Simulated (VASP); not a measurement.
Data:

```xyz
2
Lattice="0.0000 3.2752 3.2752 3.2752 0.0000 3.2752 3.2752 3.2752 0.0000" Properties=species:S:1:pos:R:3 pbc="T T T"
Sn     0.0000     0.0000     0.0000
Sn     1.6376     1.6376     1.6376
```

The numbers are results of vdW-DF-cx, VASP's PBE PAW potentials (set 64) (plane waves; VASP), not measurements. Settings: 520 eV cut-off, Gaussian smearing of 0.050 eV, potentials Sn_d.

Unless said otherwise, spin-orbit coupling is left out, though it shifts the bands of the heavy elements here.

Task: Estimate the band gap (along the path) with the smallest direct gap where there is one.

Result: 
```
Property                                                      Value
-------------------------  ----------------------------------------
band gap (along the path)  none (metal, semimetal or under 0.01 eV)
```

The compound is Sn in the diamond structure, grey tin, stable below 13 °C. It was relaxed first.
